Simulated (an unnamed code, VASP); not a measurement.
# PtSe2: VASP beside the unnamed code, part 2 of 2

Aim: how closely do two programs agree when they are given the same cell, functional and k mesh? Of the first pair: The structure shown is the start of the unnamed-code relaxation below; VASP solves that cell, so the two are compared at the walk's first step.

VASP 6.6.1 and the unnamed code.

So far: Starting point; the unnamed code: relaxation, PBE with D3(BJ); VASP: single point, PBE with D3(BJ), start cell, pair 1.

## 3. VASP: single point, PBE with D3(BJ), start cell, pair 1 (continued)

Level of this step: PBE with D3(BJ); plane waves and PAW (Se, Pt) (VASP).

Numbers of over 12 decimals in the logs are rounded to 6 here.

OUTCAR, selected parts (step 3):

```text
ion  position               nearest neighbor table
   1  0.333  0.667  0.000-   3 2.48   3 2.48   3 2.48
   2  0.667  0.333  0.512-   3 2.48   3 2.48   3 2.48
   3  0.000  0.000  0.256-   1 2.48   2 2.48   2 2.48   1 2.48   2 2.48   1 2.48

  LATTYP: Found a hexagonal cell.
 ALAT       =     3.6550000000
 C/A-ratio  =     1.3898768810

 Subroutine GETGRP returns: Found 12 space group operations
 (whereof  6 operations were pure point group operations)

The static configuration has the point symmetry C_3v.
 The point group associated with its full space group is D_3d.

 Found     50 irreducible k-points:

   k-points           NKPTS =     50   k-points in BZ     NKDIM =     50   number of bands    NBANDS=     17

   dimension x,y,z NGX =    24 NGY =   24 NGZ =   36
   dimension x,y,z NGXF=    48 NGYF=   48 NGZF=   72

   ENCUT  =  400.0 eV  29.40 Ry    5.42 a.u.   5.96  5.96  8.28*2*pi/ulx,y,z

   NELECT =      22.0000    total number of electrons

 k-points in reciprocal lattice and weights: Automatic mesh
   0.00000000  0.00000000  0.00000000       0.003
   0.12500000  0.00000000  0.00000000       0.016
   0.25000000  0.00000000  0.00000000       0.016
   0.37500000  0.00000000  0.00000000       0.016
   0.50000000  0.00000000  0.00000000       0.008
   0.12500000  0.12500000  0.00000000       0.016
   0.25000000  0.12500000  0.00000000       0.031
   0.37500000  0.12500000  0.00000000       0.031
   0.25000000  0.25000000  0.00000000       0.016
[...]
0.25000000  0.25000000  0.50000000       0.016
   0.37500000  0.25000000  0.50000000       0.016

 average (electrostatic) potential at core
       1 -52.3502       2 -52.3502       3 -68.3166

 E-fermi :   7.0969

 k-point     1 :       0.0000    0.0000    0.0000
  band No.  band energies     occupation
    ...
      6       2.8355      2.00000
      7       2.8355      2.00000
      8       4.1874      2.00000
      9       5.9878      2.00000
     10       5.9878      2.00000
     11       7.4208      0.00000
     12       8.4452      0.00000
     13       8.4452      0.00000
     14      10.6127      0.00000
     15      11.4560      0.00000
    ...

 k-point     2 :       0.1250    0.0000    0.0000
  band No.  band energies     occupation
    ...
      7       2.7207      2.00000
      8       3.8880      2.00000
      9       5.3853      2.00000
     10       5.8069      2.00000
     11       6.7859      2.00000
     12       8.3808      0.00000
     13       8.5111      0.00000
     14      11.6843      0.00000
     15      12.4106      0.00000
     16      13.9613      0.00000
    ...

 k-point     3 :       0.2500    0.0000    0.0000
  band No.  band energies     occupation
    ...
      7       2.5791      2.00000
      8       3.3634      2.00000
      9       4.7648      2.00000
     10       5.1968      2.00000
     11       5.5676      2.00000
     12       8.4291      0.00000
     13       8.8353      0.00000
     14      11.9221      0.00000
     15      13.5511      0.00000
     16      14.7899      0.00000
    ...

 Edisp (eV)   -1.48207

  Total       3.29026     3.29026     1.18397     0.00000     0.00000     0.00000
  in kB      89.69563    89.69564    32.27611     0.00000     0.00000     0.00000
  external pressure =       70.56 kB  Pullay stress =        0.00 kB

  energy-cutoff  :      400.00
  volume of cell :       58.77
      direct lattice vectors                 reciprocal lattice vectors
     3.655000000  0.000000000  0.000000000     0.273597811  0.157961763  0.000000000
    -1.827500000  3.165323000  0.000000000     0.000000000  0.315923525  0.000000000
     0.000000000  0.000000000  5.080000000     0.000000000  0.000000000  0.196850394

 POSITION                                       TOTAL-FORCE (eV/Angst)
 -----------------------------------------------------------------------------------
     -0.00000      2.11022      0.00000        -0.000000      0.000000     -0.645435
      1.82750      1.05511      2.60000         0.000000      0.000000      0.645435
      0.00000      0.00000      1.30000         0.000000      0.000000      0.000000
 -----------------------------------------------------------------------------------
    total drift:                                0.000000      0.000000      0.000016

  FREE ENERGIE OF THE ION-ELECTRON SYSTEM (eV)
  ---------------------------------------------------
  free  energy   TOTEN  =       -15.5662604806 eV

  energy  without entropy=      -15.5661840715  energy(sigma->0) =      -15.56622228

 total charge
# of ion       s       p       d       tot
------------------------------------------
    1        1.486   2.260   0.075   3.821
    2        1.486   2.260   0.075   3.821
    3        0.703   0.753   8.062   9.518
--------------------------------------------------
tot          3.674   5.274   8.211  17.159

[... 3 further parts left out ...]
```

The k-mesh is coarse for a metal.

The run ends at a pressure of 7.06 GPa, with forces up to 0.65 eV/Å.

## 4. Comparison

Known differences besides the potentials themselves: fixed occupations in the unnamed code, narrow Gaussian smearing in VASP; the data sets hold 50 valence electrons in the unnamed code (on its default PAW (the set named soft_2) files) and 22 in VASP; the cutoff is 420 eV in the unnamed code and 400 eV in VASP. Total energies have different zeros and are not compared.

Forces (eV/Å; atoms numbered as in POSCAR):

```tsv
atom	unnamed code x, y, z	VASP x, y, z
Se1	0.000, 0.000, -0.582	0.000, 0.000, -0.645
Se2	0.000, 0.000, 0.582	0.000, 0.000, 0.645
Pt3	0.000, 0.000, 0.000	0.000, 0.000, 0.000
```

The forces differ by 30 meV/Å r.m.s., which is 9.9 % of the r.m.s. force of 0.304 eV/Å (both taken over all components).

## 5. Other set-ups

Further runs change the set-up of one program: the unnamed code's method, potentials or start, or VASP's data sets, cutoff or form of LDA. The table gives that difference for each run.

```tsv
run	r.m.s. force difference (meV/Å)
as above	30
VASP with the data sets Se_sv_GW and Pt and a cutoff of 620 eV	12
```

## 6. The unnamed code: relaxation, PBE with D3(BJ)

This run makes the geometry at which the two programs are then compared. The cell compared in this pair holds 59.00 Å³, against 58.77 Å³ for the pair before.

The structure compared here is the end of the unnamed-code relaxation.

This is the run of step 2 again, met here at its other cell.

## 7. VASP: single point, PBE with D3(BJ), cell relaxed in part, pair 2

The same cell, functional and mesh now go to VASP, with its own data sets.

Input file INCAR:

```
SYSTEM = PtSe2
PREC = Accurate
ENCUT = 500
EDIFF = 1E-06
NELM = 120
ISMEAR = 0
SIGMA = 0.01
LREAL = .FALSE.
ALGO = Normal
GGA = PE
IVDW = 12
NBANDS = 17
LASPH = .TRUE.
LORBIT = 11
LWAVE = .FALSE.
LCHARG = .FALSE.
ISIF = 2
GGA_COMPAT = .FALSE.
```

Input file POSCAR:

```
PtSe2
1.0
    3.6550000000      0.0000000000      0.0000000000
   -1.8275000000      3.1653228508      0.0000000000
    0.0000000000      0.0000000000      5.0997381787
Se Pt
2 1
Direct
    0.3333333333      0.6666666667      0.9920658053
    0.6666666667      0.3333333333      0.5197452183
    0.0000000000      0.0000000000      0.2559055118
```

Input file KPOINTS:

```
Automatic mesh
0
Gamma
8 8 6
0 0 0
```

Potentials, in the order of the species: Se and Pt (PBE family, release 64).

Started as:

```console
$ mpirun -np 1 vasp_std
```

The program printed:

```text
[... set-up lines as in an earlier step ...]
 entering main loop
       N       E                     dE             d eps       ncg     rms          rms(c)
DAV:   1     0.105995418418E+03    0.10600E+03   -0.10166E+04  1700   0.112E+03
DAV:   2    -0.105241886987E+02   -0.11652E+03   -0.11373E+03  2164   0.212E+02
DAV:   3    -0.148443027364E+02   -0.43201E+01   -0.42957E+01  2000   0.427E+01
DAV:   4    -0.148735825965E+02   -0.29280E-01   -0.29268E-01  2191   0.381E+00
[...]
DAV:  11    -0.141186899789E+02   -0.67432E-05   -0.59419E-05  2016   0.506E-02    0.312E-02
DAV:  12    -0.141186927907E+02   -0.28119E-05   -0.78786E-06  1960   0.204E-02    0.725E-03
DAV:  13    -0.141186927878E+02    0.29809E-08   -0.97708E-07  1522   0.671E-03
   1 F= -.15596751E+02 E0= -.15596723E+02  d E =-.574969E-04
```

Hardware: 1 MPI rank of Intel Xeon at 2.80GHz (Skylake/Cascade Lake), shared host.

From OUTCAR (step 7):

```text
 Edisp (eV)   -1.47806

  Total       2.19157     2.19157    -0.13644     0.00000     0.00000     0.00000
  in kB      59.51305    59.51305    -3.70504     0.00000     0.00000     0.00000
  external pressure =       38.44 kB  Pullay stress =        0.00 kB

 POSITION                                       TOTAL-FORCE (eV/Angst)
 -----------------------------------------------------------------------------------
     -0.00000      2.11022      5.05928         0.000000     -0.000000     -0.055144
      1.82750      1.05511      2.65056        -0.000000      0.000000      0.055144
      0.00000      0.00000      1.30505        -0.000000      0.000000      0.000000
 -----------------------------------------------------------------------------------
    total drift:                               -0.000000     -0.000000      0.000002

  FREE ENERGIE OF THE ION-ELECTRON SYSTEM (eV)
  ---------------------------------------------------
  free  energy   TOTEN  =       -15.5967513915 eV

  energy  without entropy=      -15.5966938946  energy(sigma->0) =      -15.59672264

[... 1 part as in an earlier step ...]

[... 2 further parts left out ...]
[key lines of the parts left out:]
E-fermi :   6.9447
```

The run ends at a pressure of 3.84 GPa, with forces up to 0.055 eV/Å.

## 8. Differences

What differs besides the data sets and the points named for the pairs above, as far as they apply: the data sets hold 50 valence electrons in the unnamed code (on its default PAW (the set named soft_2) files) and 22 in VASP; the cutoff is 420 eV in the unnamed code and 500 eV in VASP; the unnamed code's pressure holds a Pulay correction, VASP's none. Total energies have different zeros and are not compared.

The two programs side by side:

```tsv
quantity	unnamed code	VASP	difference
pressure (GPa)	3.94	3.84	+0.10
```

Forces (eV/Å; atoms numbered as in POSCAR):

```tsv
atom	unnamed code x, y, z	VASP x, y, z
Se1	0.000, 0.000, -0.002	0.000, 0.000, -0.055
Se2	0.000, 0.000, 0.002	0.000, 0.000, 0.055
Pt3	0.000, 0.000, 0.000	0.000, 0.000, 0.000
```

The forces differ by 25 meV/Å r.m.s., where the r.m.s. force is 0.001 eV/Å in the unnamed code and 0.026 eV/Å in VASP: the atoms lie near their places of rest in the unnamed code, so a percentage would say little (all taken over all components).

## 9. Summary of results

| Quantity | Value |
| --- | --- |
| r.m.s. force difference (single point, PBE with D3(BJ), start cell, pair 1) | 9.9 % of the r.m.s. force |
| r.m.s. force difference (single point, PBE with D3(BJ), cell relaxed in part, pair 2) | 25 meV/Å |

In words: The r.m.s. force difference is 9.9 % of the r.m.s. force (single point, PBE with D3(BJ), start cell, pair 1), beyond the 3 % picked in this series as the mark of a large difference. The data sets hold unlike numbers of valence electrons (50 in the unnamed code and 22 in VASP), so part of the differences may come from the potentials. Single point, PBE with D3(BJ), start cell, pair 1, VASP with the data sets Se_sv_GW and Pt and a cutoff of 620 eV: r.m.s. force difference goes from 30 to 12 meV/Å. What causes the difference of the single point, PBE with D3(BJ), cell relaxed in part, pair 2 pair stays open here. Such differences can come from data sets, numerical settings and the points named under the comparisons, not from the functional's error against experiment.

[Lines on the potential files, build, host, timing and source positions are cut from VASP's logs without a mark.]

[Logs are printed without paths, hosts, clocks, repeated set-up lines and the standing remarks that a program may print on its own settings, such as how far it seeks lower states.]

[Hosts, paths, dates, database ids (printed as entryN), source tags and the programs' standing remarks are cut or masked in the printed files.]

[VASP runs that did not converge can be left out without a line of their own.]
